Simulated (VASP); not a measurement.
Method: PBE GGA with D3 dispersion (Becke-Johnson damping), VASP's PBE PAW potentials (set 64) (plane waves; VASP).

The input files of a VASP run:

### INCAR
```
ALGO = Normal
EDIFF = 1E-7
EDIFFG = -0.01
ENCUT = 520
GGA = PE
IBRION = 2
ISIF = 4
ISMEAR = 0
IVDW = 12
LASPH = .TRUE.
LCHARG = .FALSE.
LMAXMIX = 4
LREAL = .FALSE.
LWAVE = .FALSE.
NELM = 100
NSW = 30
PREC = Accurate
SIGMA = 0.05
SYSTEM = PbO2
```

**POSCAR**
```
PbO2
1
    5.1250847465     0.0000000000     0.0000000000
    0.0000000000     5.1250847465     0.0000000000
    0.0000000000     0.0000000000     3.5123011517
Pb O
2 4
Direct
  0.0000000000   0.0000000000   0.0000000000
  0.5000000000   0.5000000000   0.5000000000
  0.3074212256   0.3074212256   1.0000000000
  0.8074212256   0.1925787744   0.5000000000
  0.1925787744   0.8074212256   0.5000000000
  0.6925787744   0.6925787744   0.0000000000
```

KPOINTS:
```
Automatic mesh
0
Gamma
  5 5 7
0 0 0
```

POTCAR, in this order: Pb_d O (PBE.64 set). Program: vasp_std.

The resulting files:

**OSZICAR**
```
       N       E                     dE             d eps       ncg     rms          rms(c)
DAV:   1     0.674329744661E+03    0.67433E+03   -0.26429E+04  1496   0.199E+03
DAV:   2     0.533170762415E+02   -0.62101E+03   -0.60059E+03  1671   0.538E+02
DAV:   3    -0.337860782440E+02   -0.87103E+02   -0.85376E+02  1953   0.220E+02
DAV:   4    -0.372025684213E+02   -0.34165E+01   -0.34054E+01  1756   0.485E+01
DAV:   5    -0.373567995601E+02   -0.15423E+00   -0.15419E+00  2092   0.946E+00    0.137E+01
DAV:   6    -0.318890713489E+02    0.54677E+01   -0.26887E+01  2288   0.539E+01    0.491E+00
DAV:   7    -0.318540409182E+02    0.35030E-01   -0.18232E+00  1934   0.114E+01    0.277E+00
DAV:   8    -0.318454175588E+02    0.86234E-02   -0.47787E-01  2296   0.604E+00    0.115E+00
DAV:   9    -0.318193312113E+02    0.26086E-01   -0.10812E-01  2403   0.376E+00    0.148E-01
DAV:  10    -0.318212743805E+02   -0.19432E-02   -0.11318E-02  1684   0.658E-01    0.119E-01
DAV:  11    -0.318211959201E+02    0.78460E-04   -0.41528E-04  2365   0.209E-01    0.463E-02
DAV:  12    -0.318211770461E+02    0.18874E-04   -0.10266E-04  1771   0.710E-02    0.761E-03
DAV:  13    -0.318211784947E+02   -0.14486E-05   -0.37196E-06  1955   0.181E-02    0.468E-03
DAV:  14    -0.318211777707E+02    0.72403E-06   -0.34815E-06  2266   0.223E-02    0.270E-03
DAV:  15    -0.318211778246E+02   -0.53883E-07   -0.46770E-07  1724   0.567E-03
   1 F= -.32990315E+02 E0= -.32989836E+02  d E =-.329903E+02
       N       E                     dE             d eps       ncg     rms          rms(c)
DAV:   1    -0.318440788498E+02   -0.22901E-01   -0.21033E+00  1488   0.107E+01    0.754E-01
DAV:   2    -0.318376515665E+02    0.64273E-02   -0.85784E-02  1921   0.269E+00    0.450E-01
DAV:   3    -0.318304505286E+02    0.72010E-02   -0.99202E-03  2161   0.127E+00    0.731E-02
DAV:   4    -0.318305772880E+02   -0.12676E-03   -0.23916E-03  1994   0.362E-01    0.328E-02
DAV:   5    -0.318305673292E+02    0.99588E-05   -0.10152E-04  1920   0.104E-01    0.787E-03
DAV:   6    -0.318305701881E+02   -0.28589E-05   -0.21752E-05  1907   0.356E-02    0.540E-03
DAV:   7    -0.318305708065E+02   -0.61837E-06   -0.16979E-06  2206   0.144E-02    0.157E-03
DAV:   8    -0.318305708237E+02   -0.17203E-07   -0.35016E-07  1627   0.642E-03
   2 F= -.32999269E+02 E0= -.32998849E+02  d E =-.895431E-02
       N       E                     dE             d eps       ncg     rms          rms(c)
DAV:   1    -0.318595556155E+02   -0.28985E-01   -0.36478E+00  1488   0.141E+01    0.998E-01
DAV:   2    -0.318481480845E+02    0.11408E-01   -0.14854E-01  1913   0.353E+00    0.596E-01
DAV:   3    -0.318356401419E+02    0.12508E-01   -0.17256E-02  2147   0.164E+00    0.988E-02
DAV:   4    -0.318358448454E+02   -0.20470E-03   -0.41085E-03  2016   0.471E-01    0.428E-02
DAV:   5    -0.318358285079E+02    0.16337E-04   -0.17561E-04  1935   0.139E-01    0.107E-02
DAV:   6    -0.318358333798E+02   -0.48718E-05   -0.36582E-05  1886   0.460E-02    0.702E-03
DAV:   7    -0.318358344769E+02   -0.10971E-05   -0.32089E-06  2252   0.206E-02    0.228E-03
DAV:   8    -0.318358345147E+02   -0.37826E-07   -0.79606E-07  2123   0.967E-03
   3 F= -.33003960E+02 E0= -.33003628E+02  d E =-.136451E-01
       N       E                     dE             d eps       ncg     rms          rms(c)
DAV:   1    -0.318359312639E+02   -0.96787E-04   -0.86477E-03  1502   0.685E-01    0.491E-02
DAV:   2    -0.318359033118E+02    0.27952E-04   -0.35187E-04  1928   0.176E-01    0.292E-02
DAV:   3    -0.318358735050E+02    0.29807E-04   -0.40407E-05  2182   0.825E-02    0.495E-03
DAV:   4    -0.318358738829E+02   -0.37787E-06   -0.99582E-06  2083   0.230E-02    0.212E-03
DAV:   5    -0.318358737433E+02    0.13960E-06   -0.51010E-07  1519   0.796E-03    0.497E-04
DAV:   6    -0.318358737656E+02   -0.22377E-07   -0.83880E-08  1024   0.346E-03
   4 F= -.33003971E+02 E0= -.33003644E+02  d E =-.136567E-01
       N       E                     dE             d eps       ncg     rms          rms(c)
DAV:   1    -0.318361097359E+02   -0.23599E-03   -0.65533E-02  1496   0.178E+00    0.961E-02
DAV:   2    -0.318361144925E+02   -0.47565E-05   -0.16796E-03  2279   0.381E-01    0.574E-02
DAV:   3    -0.318360465626E+02    0.67930E-04   -0.60774E-05  2281   0.924E-02    0.148E-02
DAV:   4    -0.318360425501E+02    0.40125E-05   -0.13970E-05  2304   0.353E-02    0.254E-03
DAV:   5    -0.318360426213E+02   -0.71162E-07   -0.64399E-07  1558   0.736E-03
   5 F= -.33004137E+02 E0= -.33003809E+02  d E =-.166170E-03
```

File OUTCAR:
```
------------------------ aborting loop because EDIFF is reached ----------------------------------------
 Edisp (eV)   -1.16809
  FORCE on cell =-STRESS in cart. coord.  units (eV):
  Direction    XX          YY          ZZ          XY          YZ          ZX
  --------------------------------------------------------------------------------------
  Total      -3.21272    -3.21272    -3.23831     0.00000     0.00000     0.00000
  in kB     -55.79431   -55.79431   -56.23871     0.00000     0.00000     0.00000
  external pressure =      -55.94 kB  Pullay stress =        0.00 kB
  volume of cell :       92.26
      direct lattice vectors                 reciprocal lattice vectors
     5.169004168  0.000000000  0.000000000     0.193460862 -0.000000000  0.000000000
     0.000000000  5.169004168  0.000000000    -0.000000000  0.193460862  0.000000000
     0.000000000  0.000000000  3.452868855     0.000000000  0.000000000  0.289614243
 POSITION                                       TOTAL-FORCE (eV/Angst)
 -----------------------------------------------------------------------------------
      0.00000      5.16900      0.00000        -0.000000      0.000000      0.000000
      2.58450      2.58450      1.72643        -0.000000      0.000000      0.000000
      1.59720      1.59720      0.00000        -0.005777     -0.005777      0.000000
      4.18170      0.98730      1.72643        -0.005777      0.005777     -0.000000
      0.98730      4.18170      1.72643         0.005777     -0.005777      0.000000
      3.57180      3.57180      0.00000         0.005777      0.005777     -0.000000
 -----------------------------------------------------------------------------------
    total drift:                                0.000000     -0.000000     -0.000000
  FREE ENERGIE OF THE ION-ELECTRON SYSTEM (eV)
  ---------------------------------------------------
  free  energy   TOTEN  =       -33.0041374348 eV

  energy  without entropy=      -33.0034806471  energy(sigma->0) =      -33.00380904

 reached required accuracy - stopping structural energy minimisation
```
(Selected blocks of OUTCAR.)

### CONTCAR
```
PbO2
   1.00000000000000
     5.1690041684206562    0.0000000000000000    0.0000000000000000
     0.0000000000000000    5.1690041684206562    0.0000000000000000
     0.0000000000000000    0.0000000000000000    3.4528688552483251
  Pb              O
     2     4
Direct
     0.0000000000000000    1.0000000000000000    0.0000000000000000
     0.5000000000000000    0.5000000000000000    0.5000000000000000
     0.3089959662966971    0.3089959662966971    0.0000000000000000
     0.8089959662966971    0.1910040337033029    0.5000000000000000
     0.1910040337033029    0.8089959662966971    0.5000000000000000
     0.6910040337033029    0.6910040337033029    0.0000000000000000
```

OUTCAR:
```
 val. band max:        3.3468760108   @ k =   0.0000   0.0000   0.1429

 cond. band min:       3.4102545851   @ k =   0.2000   0.0000   0.0000


 Fermi energy:         3.3707748051

 k-point     1 :       0.0000    0.0000    0.0000
  band No.  band energies     occupation
      1     -14.4429      2.00000
      2     -14.4428      2.00000
      3     -12.9487      2.00000
      4     -12.9487      2.00000
      5     -12.1198      2.00000
      6     -12.0142      2.00000
      7     -11.9838      2.00000
      8     -11.9838      2.00000
      9     -11.8532      2.00000
     10     -11.7872      2.00000
     11     -11.7546      2.00000
     12     -11.7175      2.00000
     13     -11.7175      2.00000
     14      -9.9446      2.00000
     15      -4.4411      2.00000
     16       0.3277      2.00000
     17       0.3277      2.00000
     18       0.3502      2.00000
     19       0.6927      2.00000
     20       1.5415      2.00000
     21       1.6764      2.00000
     22       2.6050      2.00000
     23       2.7191      2.00000
     24       2.7191      2.00000
     25       2.8311      2.00000
     26       2.8311      2.00000
     27       3.4557      0.01632
     28       6.9619      0.00000
     29       9.0222      0.00000
     30       9.0222      0.00000
     31      12.7483      0.00000

 k-point     2 :       0.2000    0.0000    0.0000
  band No.  band energies     occupation
      1     -14.3883      2.00000
      2     -14.3679      2.00000
      3     -13.2174      2.00000
      4     -13.1083      2.00000
      5     -11.9807      2.00000
      6     -11.9805      2.00000
      7     -11.9725      2.00000
      8     -11.8954      2.00000
      9     -11.8418      2.00000
     10     -11.7626      2.00000
     11     -11.7214      2.00000
     12     -11.7212      2.00000
     13     -11.6462      2.00000
     14     -10.0790      2.00000
     15      -4.2011      2.00000
     16      -0.9774      2.00000
     17       0.4660      2.00000
...
```

Unless said otherwise, spin-orbit coupling is left out, though it shifts the bands of the heavy elements here.

The compound is PbO2 in the rutile structure. This cell is one point of a volume scan, at 1.06 of the reference volume. Symmetry was kept, so distortions that lower it aren't found. The band edges are read only at the points of the 5 × 5 × 7 mesh, so the tiny gap between them isn't converged and may close between these points.
